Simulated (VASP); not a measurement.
These are PBEsol GGA, VASP's PBE PAW potentials (set 64) (plane waves; VASP) values and carry that method's errors.

VASP ran on this input.

**INCAR**
```
SYSTEM = HfS2
PREC = Accurate; ENCUT = 520; LREAL = .FALSE.
LASPH = .TRUE.
EDIFF = 1E-7; NELM = 100; ALGO = Normal
LMAXMIX = 6
ISMEAR = 0; SIGMA = 0.05
GGA = PS
IBRION = 2; NSW = 30; ISIF = 4
EDIFFG = -0.01
LWAVE = .FALSE.; LCHARG = .FALSE.
```

**KPOINTS**
```
kpoints
0
Gamma
7 7 4
```

File POSCAR:
```
HfS2
1
    1.7942292259    -3.1076959715     0.0000000000
    1.7942292259     3.1076959715     0.0000000000
    0.0000000000     0.0000000000     5.9108385052
Hf S
1 2
Direct
  0.0000000000   0.0000000000   1.0000000000
  0.3333330000   0.6666670000   0.2446318489
  0.6666670000   0.3333330000   0.7553681511
```

POTCAR, in this order: Hf_pv S (PBE.64 set). Program: vasp_std.

What VASP printed:

### OSZICAR
```
       N       E                     dE             d eps       ncg     rms          rms(c)
DAV:   1     0.951449370108E+02    0.95145E+02   -0.11157E+04   840   0.131E+03
DAV:   2    -0.197917293844E+02   -0.11494E+03   -0.11276E+03  1092   0.260E+02
DAV:   3    -0.256090361746E+02   -0.58173E+01   -0.58086E+01  1148   0.527E+01
DAV:   4    -0.256801243240E+02   -0.71088E-01   -0.71067E-01  1114   0.680E+00
DAV:   5    -0.256816495880E+02   -0.15253E-02   -0.15251E-02  1176   0.926E-01    0.528E+01
DAV:   6    -0.241835021332E+02    0.14981E+01   -0.48304E+00   994   0.112E+01    0.382E+01
DAV:   7    -0.241220910391E+02    0.61411E-01   -0.17082E+00  1134   0.827E+00    0.335E+00
DAV:   8    -0.240636619525E+02    0.58429E-01   -0.27089E-01  1008   0.339E+00    0.194E+00
DAV:   9    -0.240606859847E+02    0.29760E-02   -0.33120E-02  1170   0.116E+00    0.818E-01
DAV:  10    -0.240607006118E+02   -0.14627E-04   -0.28439E-03  1113   0.320E-01    0.331E-01
DAV:  11    -0.240607787959E+02   -0.78184E-04   -0.65924E-04  1120   0.154E-01    0.411E-01
DAV:  12    -0.240607217980E+02    0.56998E-04   -0.21929E-04  1064   0.836E-02    0.623E-02
DAV:  13    -0.240607230752E+02   -0.12772E-05   -0.10670E-05  1235   0.242E-02    0.590E-03
DAV:  14    -0.240607232868E+02   -0.21164E-06   -0.70639E-07  1127   0.559E-03    0.225E-03
DAV:  15    -0.240607232839E+02    0.28899E-08   -0.55490E-08   805   0.178E-03
   1 F= -.24060723E+02 E0= -.24060723E+02  d E =-.240607E+02
```

File OUTCAR:
```
------------------------ aborting loop because EDIFF is reached ----------------------------------------
  FORCE on cell =-STRESS in cart. coord.  units (eV):
  Direction    XX          YY          ZZ          XY          YZ          ZX
  --------------------------------------------------------------------------------------
  Total        0.0229078      0.0229078      0.0375128      0.0000000     -0.0000000      0.0000000
  in kB        0.5567998      0.5567997      0.9117883      0.0000000     -0.0000000      0.0000000
  external PRESSURE =       0.6751293 kB  Pullay stress =       0.0000000 kB
  volume of cell :       65.92
      direct lattice vectors                 reciprocal lattice vectors
     1.794229226 -3.107695972  0.000000000     0.278671194 -0.160890899  0.000000000
     1.794229226  3.107695972  0.000000000     0.278671194  0.160890899  0.000000000
     0.000000000  0.000000000  5.910838505     0.000000000  0.000000000  0.169180735
  FREE ENERGIE OF THE ION-ELECTRON SYSTEM (eV)
  ---------------------------------------------------
  free  energy   TOTEN  =       -24.0607232839 eV

  energy  without entropy=      -24.0607232839  energy(sigma->0) =      -24.06072328

 reached required accuracy - stopping structural energy minimisation
```
(Selected blocks of OUTCAR.)

OUTCAR:
```
 val. band max:        3.3081154863   @ k =   0.0000   0.0000   0.0000

 cond. band min:       4.3039404079   @ k =   0.4286   0.0000   0.5000


 Fermi energy:         3.6371095143

 k-point     1 :       0.0000    0.0000    0.0000
  band No.  band energies     occupation
      1     -27.2914      2.00000
      2     -27.1675      2.00000
      3     -27.1675      2.00000
      4      -9.8736      2.00000
      5      -8.0903      2.00000
      6      -1.5999      2.00000
      7       0.5409      2.00000
      8       0.5409      2.00000
      9       3.2930      2.00000
     10       3.3081      2.00000
     11       3.3081      2.00000
     12       5.2706      0.00000
     13       5.2706      0.00000
     14       5.8290      0.00000
     15       8.8350      0.00000

 k-point     2 :       0.1429    0.0000    0.0000
  band No.  band energies     occupation
      1     -27.2830      2.00000
      2     -27.2103      2.00000
      3     -27.1771      2.00000
      4      -9.6266      2.00000
      5      -8.1262      2.00000
      6      -1.2975      2.00000
      7       0.2572      2.00000
      8       0.6634      2.00000
      9       1.9706      2.00000
     10       2.7814      2.00000
     11       3.2921      2.00000
     12       5.1925      0.00000
     13       5.9053      0.00000
     14       6.2031      0.00000
     15       8.3561      0.00000

 k-point     3 :       0.2857    0.0000    0.0000
  band No.  band energies     occupation
      1     -27.3056      2.00000
      2     -27.2637      2.00000
      3     -27.1985      2.00000
      4      -9.0224      2.00000
      5      -8.1944      2.00000
      6      -0.6991      2.00000
      7      -0.0279      2.00000
      8       0.2744      2.00000
      9       0.8481      2.00000
     10       2.1938      2.00000
     11       2.5816      2.00000
     12       4.7484      0.00000
     13       6.7421      0.00000
     14       6.9499      0.00000
     15       9.1381      0.00000
...
```

Without a dispersion term in the relaxation, distances and binding between the weakly bound layers, chains or molecules are unreliable, and so is what depends on them. Unless said otherwise, spin-orbit coupling is left out, though it shifts the bands of the heavy elements here.

The compound is HfS2 in the 1T layered structure. It was relaxed first.
